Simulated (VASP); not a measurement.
Method: PBE GGA, VASP's PBE PAW potentials (set 64) (plane waves; VASP).

The input files of a VASP run:

**INCAR**
```
# general
SYSTEM     = CuZn35O36
PREC       = Normal
ENCUT      = 400
LREAL      = Auto
LASPH      = T
ISYM       = 0

# electronic loop
EDIFF      = 1E-6
NELM       = 100
NELMIN     = 4
ALGO       = Fast
LMAXMIX    = 4

# smearing
ISMEAR     = 0
SIGMA      = 0.05

# functional
GGA        = PE

# spin
ISPIN      = 2
MAGMOM     = 72*0.0139
NUPDOWN    = 1

# output
LWAVE      = T
LCHARG     = F
LORBIT     = 11

# other
LHYPERFINE = T
```

**POSCAR**
```
CuZn35O36
9.8646430
  0.4999999186  -0.8660254006   0.0000000000
  0.4999999186   0.8660254006   0.0000000000
  0.0000000000   0.0000000000   1.0730013680
Zn O Cu
35 36 1
Cartesian
  0.1667310493  -0.0963268963   0.2689826840
  0.1666765393   0.0961340859   0.0004416379
  0.1669176560  -0.0962688848   0.8054012355
  0.1670378637   0.0960195377   0.5371713772
  0.3336825417   0.1921781131   0.2671477423
  0.3333652776   0.3849496617   0.0005033990
  0.3342466161   0.1919848203   0.8052856021
  0.3333921574   0.3850060187   0.5373752236
  0.5000163608   0.4809811401   0.2689285517
  0.4999928983   0.6735406209   0.0007468077
  0.5001230671   0.4809058451   0.8055812538
  0.4999647642   0.6733854958   0.5375243831
  0.3332278713  -0.3848695111   0.2690785615
  0.3334722440  -0.1924147650   0.0006951440
  0.3333417710  -0.3848487469   0.8055872361
  0.3336240125  -0.1920355729   0.5373069208
  0.4999032777  -0.0956150232   0.2688112690
  0.5002102327   0.0961001517   1.0719116826
  0.5001337293  -0.0958026348   0.8050882398
  0.6659124255   0.1919061795   0.2686663032
  0.6666936927   0.3848112249   0.0011336524
  0.6664578829   0.1921713315   0.8055075612
  0.6662922694   0.3844932889   0.5376602609
  0.4999429442  -0.6736849264   0.2690775534
  0.4999989803  -0.4810731250   0.0007799154
  0.5002310845  -0.6736587340   0.8055257828
  0.4999155703  -0.4811067084   0.5374242803
  0.6667688665  -0.3847607431   0.2689919791
  0.6665420967  -0.1924227655   0.0008004234
  0.6667633167  -0.3848915354   0.8054483700
  0.6657767993  -0.1912906845   0.5371153583
  0.8332788069  -0.0963586326   0.2690000493
  0.8333123799   0.0962317949   0.0011084316
  0.8331282598  -0.0962577108   0.8054879163
  0.8322376843   0.0959064905   0.5375218551
  0.1665744559  -0.0964007232   0.4725325558
  0.1662163215   0.0960099859   0.2039652099
  0.1666238500  -0.0963587173   1.0087124813
  0.1670353431   0.0963135817   0.7404007391
  0.3321024587   0.1934166558   0.4701316384
  0.3333065311   0.3853028577   0.2039754560
  0.3329361151   0.1926652141   1.0091623867
  0.3333826036   0.3847026989   0.7405054379
  0.5000158239   0.4810245830   0.4724381172
  0.4999720798   0.6734752329   0.2043675972
  0.5001405112   0.4811154121   1.0088800686
  0.5000510072   0.6735098767   0.7408128895
  0.3330238741  -0.3849054120   0.4727385083
  0.3332233502  -0.1926122154   0.2042866898
  0.3332726257  -0.3849628985   1.0089657423
  0.3334714727  -0.1925586279   0.7404382014
  0.4993145980  -0.0959705353   0.4716216479
  0.5000151079   0.0961232090   0.2025807783
  0.5000304857  -0.0969214251   1.0089639308
  0.5004093552   0.0961140588   0.7444556804
  0.6668948679   0.1930176948   0.4715141424
  0.6666806648   0.3848130814   0.2046457000
  0.6673500448   0.1928004408   1.0093168876
  0.6668356897   0.3848667579   0.7406437699
  0.4996011474  -0.6738755258   0.4728372220
  0.4999862336  -0.4810971831   0.2045875430
  0.4999621774  -0.6735951177   1.0089365256
  0.5000747717  -0.4811501923   0.7406360012
  0.6665133872  -0.3843781461   0.4727235969
  0.6666252172  -0.1924144523   0.2043635810
  0.6666583622  -0.3849003346   1.0087810260
  0.6666642058  -0.1926673334   0.7403165169
  0.8332364967  -0.0963877178   0.4724919178
  0.8332886599   0.0961870283   0.2046282254
  0.8333649451  -0.0962518074   1.0089591135
  0.8335888732   0.0962751191   0.7406364494
  0.4980254368   0.0980700287   0.5354846784
```

KPOINTS:
```
Automatic mesh
0
Gamma
1 1 1
0 0 0
```

POTCAR, in this order: Zn O Cu (PBE.64 set). Program: vasp_gam. Read from the step before: WAVECAR.

The run wrote:

File OSZICAR:
```
       N       E                     dE             d eps       ncg     rms          rms(c)
DAV:   1    -0.320057849915E+03   -0.32006E+03   -0.72543E-04  2816   0.310E-01    0.304E-01
RMM:   2    -0.320059991647E+03   -0.21417E-02   -0.10877E-03  1939   0.671E-02    0.909E-01
RMM:   3    -0.320052424208E+03    0.75674E-02   -0.22547E-03  1711   0.134E-01    0.378E-01
RMM:   4    -0.320056387444E+03   -0.39632E-02   -0.71234E-04  1866   0.588E-02    0.422E-01
RMM:   5    -0.320056913852E+03   -0.52641E-03   -0.19012E-04  1984   0.238E-02    0.474E-01
RMM:   6    -0.320057318573E+03   -0.40472E-03   -0.10064E-03  2183   0.647E-02    0.143E-01
RMM:   7    -0.320057461956E+03   -0.14338E-03   -0.10300E-04  2061   0.225E-02    0.747E-02
RMM:   8    -0.320057512516E+03   -0.50560E-04   -0.18348E-05  1769   0.116E-02    0.674E-02
RMM:   9    -0.320057524584E+03   -0.12068E-04   -0.80919E-06  1470   0.759E-03    0.678E-02
RMM:  10    -0.320057521753E+03    0.28318E-05   -0.31393E-06  1267   0.505E-03    0.656E-02
RMM:  11    -0.320057518119E+03    0.36336E-05   -0.31653E-06  1262   0.419E-03    0.557E-02
RMM:  12    -0.320057530404E+03   -0.12286E-04   -0.32814E-05  2009   0.998E-03    0.111E-01
RMM:  13    -0.320057524068E+03    0.63367E-05   -0.28144E-05  1929   0.119E-02    0.652E-02
RMM:  14    -0.320057528875E+03   -0.48070E-05   -0.11071E-05  1592   0.699E-03    0.402E-02
RMM:  15    -0.320057531738E+03   -0.28628E-05   -0.39032E-06  1307   0.490E-03    0.351E-02
RMM:  16    -0.320057533137E+03   -0.13999E-05   -0.80275E-06  1485   0.577E-03    0.113E-02
RMM:  17    -0.320057534368E+03   -0.12301E-05   -0.26788E-06  1249   0.419E-03    0.759E-03
RMM:  18    -0.320057534228E+03    0.13979E-06   -0.91297E-07  1098   0.252E-03
   1 F= -.32005753E+03 E0= -.32004354E+03  d E =-.279836E-01  mag=     1.0000
```

File OUTCAR:
```
------------------------ aborting loop because EDIFF is reached ----------------------------------------
  FORCE on cell =-STRESS in cart. coord.  units (eV):
  Direction    XX          YY          ZZ          XY          YZ          ZX
  --------------------------------------------------------------------------------------
  Total      -22.7167281    -22.0532096    -24.8031412      0.1007129     -0.0274903      0.0731993
  in kB      -40.8019959    -39.6102363    -44.5494468      0.1808926     -0.0493759      0.1314749
  external PRESSURE =     -41.6538930 kB  Pullay stress =       0.0000000 kB
  volume of cell :      892.02
      direct lattice vectors                 reciprocal lattice vectors
     4.932320697 -8.543031406  0.000000000     0.101372159 -0.058527234  0.000000000
     4.932320697  8.543031406  0.000000000     0.101372159  0.058527234  0.000000000
     0.000000000  0.000000000 10.584775434     0.000000000  0.000000000  0.094475316
  FREE ENERGIE OF THE ION-ELECTRON SYSTEM (eV)
  ---------------------------------------------------
  free  energy   TOTEN  =      -320.0575342278 eV

  energy  without entropy=     -320.0295506415  energy(sigma->0) =     -320.04354243

 total charge

# of ion       s       p       d       tot
------------------------------------------
    1        0.441   0.456   9.893  10.789
    2        0.441   0.457   9.893  10.791
    3        0.440   0.455   9.892  10.788
    4        0.441   0.455   9.888  10.784
    5        0.441   0.458   9.891  10.789
    6        0.441   0.457   9.893  10.791
    7        0.442   0.458   9.892  10.792
    8        0.441   0.456   9.888  10.785
    9        0.441   0.457   9.893  10.791
   10        0.441   0.455   9.892  10.788
   11        0.440   0.456   9.892  10.788
   12        0.441   0.456   9.892  10.788
   13        0.441   0.456   9.892  10.789
   14        0.441   0.456   9.893  10.790
   15        0.441   0.456   9.892  10.789
   16        0.442   0.457   9.889  10.788
   17        0.441   0.457   9.891  10.789
   18        0.441   0.455   9.892  10.788
   19        0.442   0.458   9.892  10.793
   20        0.441   0.458   9.892  10.790
   21        0.441   0.457   9.893  10.790
   22        0.442   0.458   9.892  10.792
   23        0.442   0.458   9.889  10.789
   24        0.441   0.456   9.892  10.788
   25        0.440   0.455   9.892  10.787
   26        0.440   0.455   9.892  10.788
   27        0.440   0.455   9.891  10.787
   28        0.441   0.456   9.892  10.789
   29        0.441   0.456   9.893  10.790
   30        0.441   0.456   9.892  10.789
   31        0.442   0.456   9.888  10.786
   32        0.441   0.457   9.893  10.790
   33        0.441   0.456   9.893  10.790
   34        0.440   0.455   9.892  10.787
   35        0.442   0.456   9.888  10.785
   36        1.571   3.461   0.000   5.032
   37        1.570   3.462   0.000   5.032
   38        1.570   3.462   0.000   5.032
   39        1.570   3.461   0.000   5.031
   40        1.573   3.445   0.000   5.018
   41        1.570   3.462   0.000   5.033
   42        1.571   3.462   0.000   5.033
   43        1.570   3.461   0.000   5.032
   44        1.570   3.462   0.000   5.032
   45        1.570   3.462   0.000   5.032
   46        1.570   3.462   0.000   5.032
   47        1.570   3.461   0.000   5.032
   48        1.571   3.457   0.000   5.029
   49        1.570   3.462   0.000   5.032
   50        1.570   3.462   0.000   5.032
   51        1.570   3.462   0.000   5.032
   52        1.573   3.444   0.000   5.017
   53        1.571   3.462   0.000   5.033
   54        1.571   3.462   0.000   5.033
   55        1.572   3.453   0.000   5.025
   56        1.573   3.444   0.000   5.017
   57        1.570   3.462   0.000   5.033
   58        1.571   3.462   0.000   5.033
   59        1.570   3.462   0.000   5.033
   60        1.572   3.456   0.000   5.028
   61        1.570   3.461   0.000   5.032
   62        1.570   3.462   0.000   5.032
   63        1.570   3.462   0.000   5.032
   64        1.572   3.457   0.000   5.028
   65        1.570   3.462   0.000   5.032
   66        1.570   3.462   0.000   5.032
   67        1.570   3.462   0.000   5.032
   68        1.571   3.461   0.000   5.032
   69        1.570   3.462   0.000   5.032
   70        1.570   3.462   0.000   5.032
   71        1.570   3.462   0.000   5.032
   72        0.326   0.344   9.117   9.787
--------------------------------------------------
tot         72.309 140.861 355.323 568.492

 magnetization (x)

# of ion       s       p       d       tot
------------------------------------------
    1       -0.000  -0.000   0.000   0.000
    2       -0.000  -0.000   0.000   0.000
    3       -0.000  -0.000   0.000   0.000
    4       -0.001   0.000   0.007   0.006
    5       -0.000  -0.001   0.003   0.002
    6       -0.000  -0.000   0.000   0.000
    7       -0.000   0.001   0.003   0.003
    8       -0.001   0.000   0.007   0.006
    9       -0.000  -0.000   0.000   0.000
...
```
(Selected blocks of OUTCAR.)

This is a single-point run: the atoms and the cell are held fixed, and only the electrons are converged. At this cut-off the stress carries a Pulay error, which pulls relaxed volumes low.  The supercell is sampled at Γ alone, which is coarse: total energies, pressure and levels can be off, energies of defects by several tenths of an eV.

The cell is a supercell with a defect, built from ZnO (wurtzite): Cu_Zn.
